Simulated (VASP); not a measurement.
Method: PBE GGA, VASP's PBE PAW potentials (set 64) (plane waves; VASP 6.6.1).

VASP input:

File KPOINTS:
```
Automatic mesh
0
Gamma
1 1 1
0 0 0
```

### INCAR
```
! general
SYSTEM  = Pb18I36
PREC    = Normal
ENCUT   = 400
LREAL   = Auto   ! projection in real space or not
LASPH   = .TRUE.   ! aspherical one-centre terms
SYMPREC = 1E-4

! electronic loop
EDIFF   = 1E-5
NELM    = 100
NELMIN  = 4
ALGO    = Fast
LMAXMIX = 4

! smearing
ISMEAR  = 0
SIGMA   = 0.05

! functional
GGA     = PE   ! PBE

! ions
IBRION  = 2
NSW     = 20   ! most ionic steps
ISIF    = 2   ! forces and stress, cell fixed
EDIFFG  = -0.03   ! ionic stop

! output
LWAVE   = .TRUE.
LCHARG  = .FALSE.
```

**POSCAR**
```
Pb18I36
1
   13.9886704290     0.0000000000     0.0000000000
   -6.9943352145    12.1145448236     0.0000000000
    0.0000000000     0.0000000000    15.2000632221
Pb I
18 36
Direct
  0.0000000000   0.0000000000   0.0000000000
  0.0000000000   0.0000000000   0.5000000000
  0.0000000000   0.3333330000   0.0000000000
  0.0000000000   0.3333330000   0.5000000000
  0.0000000000   0.6666670000   0.0000000000
  0.0000000000   0.6666670000   0.5000000000
  0.3333330000   0.0000000000   0.0000000000
  0.3333330000   0.0000000000   0.5000000000
  0.3333330000   0.3333330000   0.0000000000
  0.3333330000   0.3333330000   0.5000000000
  0.3333330000   0.6666670000   0.0000000000
  0.3333330000   0.6666670000   0.5000000000
  0.6666670000   0.0000000000   0.0000000000
  0.6666670000   0.0000000000   0.5000000000
  0.6666670000   0.3333330000   0.0000000000
  0.6666670000   0.3333330000   0.5000000000
  0.6666670000   0.6666670000   0.0000000000
  0.6666670000   0.6666670000   0.5000000000
  0.2222220000   0.1111110000   0.3704750000
  0.1111110000   0.2222220000   0.1295250000
  0.2222220000   0.1111110000   0.8704750000
  0.1111110000   0.2222220000   0.6295250000
  0.2222220000   0.4444440000   0.3704750000
  0.1111110000   0.5555560000   0.1295250000
  0.2222220000   0.4444440000   0.8704750000
  0.1111110000   0.5555560000   0.6295250000
  0.2222220000   0.7777780000   0.3704750000
  0.1111110000   0.8888890000   0.1295250000
  0.2222220000   0.7777780000   0.8704750000
  0.1111110000   0.8888890000   0.6295250000
  0.5555560000   0.1111110000   0.3704750000
  0.4444440000   0.2222220000   0.1295250000
  0.5555560000   0.1111110000   0.8704750000
  0.4444440000   0.2222220000   0.6295250000
  0.5555560000   0.4444440000   0.3704750000
  0.4444440000   0.5555560000   0.1295250000
  0.5555560000   0.4444440000   0.8704750000
  0.4444440000   0.5555560000   0.6295250000
  0.5555560000   0.7777780000   0.3704750000
  0.4444440000   0.8888890000   0.1295250000
  0.5555560000   0.7777780000   0.8704750000
  0.4444440000   0.8888890000   0.6295250000
  0.8888890000   0.1111110000   0.3704750000
  0.7777780000   0.2222220000   0.1295250000
  0.8888890000   0.1111110000   0.8704750000
  0.7777780000   0.2222220000   0.6295250000
  0.8888890000   0.4444440000   0.3704750000
  0.7777780000   0.5555560000   0.1295250000
  0.8888890000   0.4444440000   0.8704750000
  0.7777780000   0.5555560000   0.6295250000
  0.8888890000   0.7777780000   0.3704750000
  0.7777780000   0.8888890000   0.1295250000
  0.8888890000   0.7777780000   0.8704750000
  0.7777780000   0.8888890000   0.6295250000
```

POTCAR, in this order: Pb I (PBE.64 set). Program: vasp_gam.

Output of the run:

OSZICAR:
```
       N       E                     dE             d eps       ncg     rms          rms(c)
DAV:   1     0.256822629294E+04    0.25682E+04   -0.10804E+05   388   0.112E+03
DAV:   2     0.235912814276E+03   -0.23323E+04   -0.22552E+04   624   0.200E+02
DAV:   3    -0.141069408935E+03   -0.37698E+03   -0.37428E+03   440   0.899E+01
DAV:   4    -0.158961748338E+03   -0.17892E+02   -0.17824E+02   472   0.208E+01
DAV:   5    -0.159722117708E+03   -0.76037E+00   -0.75994E+00   584   0.463E+00    0.274E+01
RMM:   6    -0.154641091331E+03    0.50810E+01   -0.94539E+00   395   0.324E+00    0.181E+01
RMM:   7    -0.155179418065E+03   -0.53833E+00   -0.14832E+01   409   0.363E+00    0.686E+00
RMM:   8    -0.154528344564E+03    0.65107E+00   -0.22832E+00   391   0.192E+00    0.254E+00
RMM:   9    -0.154571664900E+03   -0.43320E-01   -0.30213E-01   426   0.669E-01    0.128E+00
RMM:  10    -0.154570337192E+03    0.13277E-02   -0.44607E-02   424   0.264E-01    0.467E-01
RMM:  11    -0.154569196524E+03    0.11407E-02   -0.20408E-02   421   0.144E-01    0.175E-01
RMM:  12    -0.154569464916E+03   -0.26839E-03   -0.20670E-03   406   0.726E-02    0.119E-01
RMM:  13    -0.154569503317E+03   -0.38402E-04   -0.92146E-04   459   0.367E-02    0.439E-02
RMM:  14    -0.154569515113E+03   -0.11796E-04   -0.12967E-04   370   0.156E-02    0.540E-02
RMM:  15    -0.154569510240E+03    0.48732E-05   -0.24703E-05   249   0.715E-03
   1 F= -.15456951E+03 E0= -.15456951E+03  d E =-.154570E+03
       N       E                     dE             d eps       ncg     rms          rms(c)
DAV:   1    -0.154768313307E+03   -0.19880E+00   -0.10209E+01   472   0.480E+00    0.182E+00
RMM:   2    -0.154810405853E+03   -0.42093E-01   -0.47333E-01   390   0.118E+00    0.522E-01
RMM:   3    -0.154813633940E+03   -0.32281E-02   -0.49129E-02   404   0.455E-01    0.423E-01
RMM:   4    -0.154813232795E+03    0.40115E-03   -0.99342E-03   389   0.203E-01    0.153E-01
RMM:   5    -0.154813439013E+03   -0.20622E-03   -0.20454E-03   438   0.893E-02    0.108E-01
RMM:   6    -0.154813463870E+03   -0.24857E-04   -0.38031E-04   406   0.377E-02    0.927E-02
RMM:   7    -0.154813491452E+03   -0.27581E-04   -0.11396E-04   377   0.207E-02    0.172E-02
RMM:   8    -0.154813491994E+03   -0.54220E-06   -0.29938E-05   255   0.103E-02
   2 F= -.15481349E+03 E0= -.15481349E+03  d E =-.243982E+00
       N       E                     dE             d eps       ncg     rms          rms(c)
DAV:   1    -0.154909635412E+03   -0.96144E-01   -0.91738E+01   404   0.144E+01    0.587E+00
RMM:   2    -0.155280114319E+03   -0.37048E+00   -0.42153E+00   388   0.354E+00    0.163E+00
RMM:   3    -0.155310160797E+03   -0.30046E-01   -0.42240E-01   399   0.139E+00    0.132E+00
RMM:   4    -0.155306885515E+03    0.32753E-02   -0.81644E-02   389   0.621E-01    0.512E-01
RMM:   5    -0.155308306441E+03   -0.14209E-02   -0.16260E-02   415   0.276E-01    0.306E-01
RMM:   6    -0.155308538342E+03   -0.23190E-03   -0.31281E-03   438   0.123E-01    0.293E-01
RMM:   7    -0.155308629319E+03   -0.90977E-04   -0.72435E-04   411   0.562E-02    0.486E-02
RMM:   8    -0.155308675370E+03   -0.46051E-04   -0.18733E-04   416   0.268E-02    0.734E-02
RMM:   9    -0.155308666646E+03    0.87245E-05   -0.29377E-05   259   0.103E-02
   3 F= -.15530867E+03 E0= -.15530867E+03  d E =-.739156E+00
       N       E                     dE             d eps       ncg     rms          rms(c)
DAV:   1    -0.153450203083E+03    0.18585E+01   -0.36469E+02   412   0.288E+01    0.135E+01
RMM:   2    -0.155015674462E+03   -0.15655E+01   -0.17883E+01   388   0.726E+00    0.365E+00
RMM:   3    -0.155155704790E+03   -0.14003E+00   -0.17668E+00   395   0.286E+00    0.304E+00
RMM:   4    -0.155145374501E+03    0.10330E-01   -0.31973E-01   389   0.129E+00    0.139E+00
RMM:   5    -0.155149014672E+03   -0.36402E-02   -0.77651E-02   398   0.605E-01    0.515E-01
RMM:   6    -0.155150659762E+03   -0.16451E-02   -0.17079E-02   438   0.276E-01    0.441E-01
RMM:   7    -0.155151226766E+03   -0.56700E-03   -0.46674E-03   414   0.125E-01    0.336E-01
RMM:   8    -0.155151048844E+03    0.17792E-03   -0.22174E-03   388   0.799E-02    0.118E-01
RMM:   9    -0.155151072992E+03   -0.24148E-04   -0.40858E-04   437   0.360E-02    0.509E-02
RMM:  10    -0.155151078340E+03   -0.53473E-05   -0.61984E-05   309   0.122E-02
   4 F= -.15515108E+03 E0= -.15515108E+03  d E =-.581568E+00
       N       E                     dE             d eps       ncg     rms          rms(c)
DAV:   1    -0.154788841289E+03    0.36223E+00   -0.13903E+02   420   0.177E+01    0.660E+00
RMM:   2    -0.155385666465E+03   -0.59683E+00   -0.67459E+00   388   0.447E+00    0.196E+00
RMM:   3    -0.155435493583E+03   -0.49827E-01   -0.69089E-01   401   0.175E+00    0.144E+00
RMM:   4    -0.155432121937E+03    0.33716E-02   -0.12267E-01   390   0.781E-01    0.757E-01
RMM:   5    -0.155433549249E+03   -0.14273E-02   -0.29350E-02   405   0.365E-01    0.308E-01
RMM:   6    -0.155434083831E+03   -0.53458E-03   -0.67237E-03   441   0.170E-01    0.201E-01
RMM:   7    -0.155434164058E+03   -0.80227E-04   -0.11962E-03   462   0.686E-02    0.681E-02
RMM:   8    -0.155434139260E+03    0.24798E-04   -0.61534E-04   391   0.323E-02    0.432E-02
RMM:   9    -0.155434115417E+03    0.23843E-04   -0.10880E-04   342   0.171E-02    0.104E-02
RMM:  10    -0.155434120423E+03   -0.50059E-05   -0.16950E-05   231   0.764E-03
   5 F= -.15543412E+03 E0= -.15543412E+03  d E =-.864610E+00
```

File OUTCAR:
```
------------------------ aborting loop because EDIFF is reached ----------------------------------------
  FORCE on cell =-STRESS in cart. coord.  units (eV):
  Direction    XX          YY          ZZ          XY          YZ          ZX
  --------------------------------------------------------------------------------------
  Total        1.1274104      1.1274106      1.3443881      0.0000000      0.0000000      0.0000000
  in kB        0.7012352      0.7012353      0.8361926      0.0000000      0.0000000      0.0000000
  external PRESSURE =       0.7462210 kB  Pullay stress =       0.0000000 kB
  volume of cell :     2575.90
      direct lattice vectors                 reciprocal lattice vectors
    13.988670429  0.000000000  0.000000000     0.071486422  0.041272702  0.000000000
    -6.994335215 12.114544824  0.000000000     0.000000000  0.082545404  0.000000000
     0.000000000  0.000000000 15.200063222     0.000000000  0.000000000  0.065789200
  FREE ENERGIE OF THE ION-ELECTRON SYSTEM (eV)
  ---------------------------------------------------
  free  energy   TOTEN  =      -155.4341204234 eV

  energy  without entropy=     -155.4341204234  energy(sigma->0) =     -155.43412042

 reached required accuracy - stopping structural energy minimisation
```
(Selected blocks of OUTCAR.)

CONTCAR:
```
Pb18I36
   1.00000000000000
    13.9886704290000008    0.0000000000000000    0.0000000000000000
    -6.9943352145000004   12.1145448235999993    0.0000000000000000
     0.0000000000000000    0.0000000000000000   15.2000632221000007
  Pb              I
    18    36
Direct
     0.0000000000000000    0.0000000000000000    0.0000000000000000
     0.0000000000000000    0.0000000000000000    0.5000000000000000
     0.0000000000000000    0.3333330000000032    0.0000000000000000
     0.0000000000000000    0.3333330000000032    0.5000000000000000
     0.0000000000000000    0.6666669999999968    0.0000000000000000
     0.0000000000000000    0.6666669999999968    0.5000000000000000
     0.3333330000000032    0.0000000000000000    0.0000000000000000
     0.3333330000000032    0.0000000000000000    0.5000000000000000
     0.3333330000000032    0.3333330000000032    0.0000000000000000
     0.3333330000000032    0.3333330000000032    0.5000000000000000
     0.3333330000000032    0.6666669999999968    0.0000000000000000
     0.3333330000000032    0.6666669999999968    0.5000000000000000
     0.6666669999999968    0.0000000000000000    0.0000000000000000
     0.6666669999999968    0.0000000000000000    0.5000000000000000
     0.6666669999999968    0.3333330000000032    0.0000000000000000
     0.6666669999999968    0.3333330000000032    0.5000000000000000
     0.6666669999999968    0.6666669999999968    0.0000000000000000
     0.6666669999999968    0.6666669999999968    0.5000000000000000
     0.2222220000000021    0.1111110000000011    0.3782450371019474
     0.1111110000000011    0.2222220000000021    0.1217549628980526
     0.2222220000000021    0.1111110000000011    0.8782450371019475
     0.1111110000000011    0.2222220000000021    0.6217549628980525
     0.2222220000000021    0.4444439999999972    0.3782450371019474
     0.1111110000000011    0.5555560000000028    0.1217549628980526
     0.2222220000000021    0.4444439999999972    0.8782450371019475
     0.1111110000000011    0.5555560000000028    0.6217549628980525
     0.2222220000000021    0.7777779999999979    0.3782450371019474
     0.1111110000000011    0.8888889999999989    0.1217549628980526
     0.2222220000000021    0.7777779999999979    0.8782450371019475
     0.1111110000000011    0.8888889999999989    0.6217549628980525
     0.5555560000000028    0.1111110000000011    0.3782450371019474
     0.4444439999999972    0.2222220000000021    0.1217549628980526
     0.5555560000000028    0.1111110000000011    0.8782450371019475
     0.4444439999999972    0.2222220000000021    0.6217549628980525
     0.5555560000000028    0.4444439999999972    0.3782450371019474
     0.4444439999999972    0.5555560000000028    0.1217549628980526
     0.5555560000000028    0.4444439999999972    0.8782450371019475
     0.4444439999999972    0.5555560000000028    0.6217549628980525
     0.5555560000000028    0.7777779999999979    0.3782450371019474
     0.4444439999999972    0.8888889999999989    0.1217549628980526
     0.5555560000000028    0.7777779999999979    0.8782450371019475
     0.4444439999999972    0.8888889999999989    0.6217549628980525
     0.8888889999999989    0.1111110000000011    0.3782450371019474
     0.7777779999999979    0.2222220000000021    0.1217549628980526
     0.8888889999999989    0.1111110000000011    0.8782450371019475
     0.7777779999999979    0.2222220000000021    0.6217549628980525
     0.8888889999999989    0.4444439999999972    0.3782450371019474
     0.7777779999999979    0.5555560000000028    0.1217549628980526
     0.8888889999999989    0.4444439999999972    0.8782450371019475
     0.7777779999999979    0.5555560000000028    0.6217549628980525
     0.8888889999999989    0.7777779999999979    0.3782450371019474
     0.7777779999999979    0.8888889999999989    0.1217549628980526
     0.8888889999999989    0.7777779999999979    0.8782450371019475
     0.7777779999999979    0.8888889999999989    0.6217549628980525
```

**OUTCAR**
```
 val. band max:        0.8075682111   @ k =   0.0000   0.0000   0.0000

 cond. band min:       3.2093827930   @ k =   0.0000   0.0000   0.0000


 Fermi energy:         1.0765573031

 k-point     1 :       0.0000    0.0000    0.0000
  band No.  band energies     occupation
      1     -10.8772      2.00000
      2     -10.8242      2.00000
      3     -10.5204      2.00000
      4     -10.5204      2.00000
      5     -10.5203      2.00000
      6     -10.5202      2.00000
      7     -10.5202      2.00000
      8     -10.5201      2.00000
      9     -10.4837      2.00000
     10     -10.4836      2.00000
     11     -10.4836      2.00000
     12     -10.4835      2.00000
     13     -10.4834      2.00000
     14     -10.4834      2.00000
     15     -10.3918      2.00000
     16     -10.3197      2.00000
     17     -10.2611      2.00000
     18     -10.2611      2.00000
     19     -10.2610      2.00000
     20     -10.2609      2.00000
     21     -10.2609      2.00000
     22     -10.2608      2.00000
     23     -10.2379      2.00000
     24     -10.2379      2.00000
     25     -10.2379      2.00000
     26     -10.2379      2.00000
     27     -10.2372      2.00000
     28     -10.2372      2.00000
     29     -10.2372      2.00000
     30     -10.2372      2.00000
     31     -10.2196      2.00000
     32     -10.2196      2.00000
     33     -10.2195      2.00000
     34     -10.2194      2.00000
     35     -10.2194      2.00000
     36     -10.2193      2.00000
     37      -6.3882      2.00000
     38      -6.3882      2.00000
     39      -6.3838      2.00000
     40      -6.3838      2.00000
     41      -6.1462      2.00000
     42      -6.1462      2.00000
     43      -6.1462      2.00000
     44      -6.1460      2.00000
     45      -6.1460      2.00000
     46      -6.1460      2.00000
     47      -6.1446      2.00000
     48      -6.1445      2.00000
     49      -6.1445      2.00000
     50      -6.1444      2.00000
     51      -6.1443      2.00000
...
```

The supercell is sampled at Γ alone, which is coarse: total energies, pressure and levels can be off, energies of defects by several tenths of an eV. Unless said otherwise, spin-orbit coupling is left out, though it shifts the bands of the heavy elements here.

The cell is a supercell, built from a database entry that may be metastable or hypothetical.
